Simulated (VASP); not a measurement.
InTe (space group Fm-3m): the measured cell of entry 1539306 of the Crystallography Open Database is

```yaml
crystal:
  lattice:
    - [0.00000, 3.08000, 3.08000]
    - [3.08000, 0.00000, 3.08000]
    - [3.08000, 3.08000, 0.00000]
  atoms:
    - { symbol: In, position: [0.00000, 0.00000, 0.00000] }
    - { symbol: Te, position: [0.50000, 0.50000, 0.50000] }
```

Calculation: LDA (Ceperley-Alder, Perdew-Zunger), VASP's LDA PAW potentials (set 64) (plane waves; VASP). Numerical set-up: 400 eV cut-off, 12×12×12 Γ-centred mesh, tetrahedra with Blöchl corrections, potentials In_d Te.

The calculation is for a static lattice at zero pressure; the measurement, whose temperature isn't given here, holds thermal and zero-point expansion. The entry's conditions were not checked, so it may have been measured under pressure.

How far does the relaxed conventional cell lie from the measured one?

|  | measured | computed | difference |
|---|---|---|---|
| a (Å) | 6.160 | 6.106 | -0.9 % |
| V (Å³/atom) | 29.22 | 28.45 | -2.6 % |

The structure comes from a measured InTe entry (Fm-3m) of the Crystallography Open Database, whose conditions weren't checked. It was relaxed first. Symmetry was kept, so distortions that lower it aren't found. The electron count is odd and the run is not spin-polarised, which forces a metal.
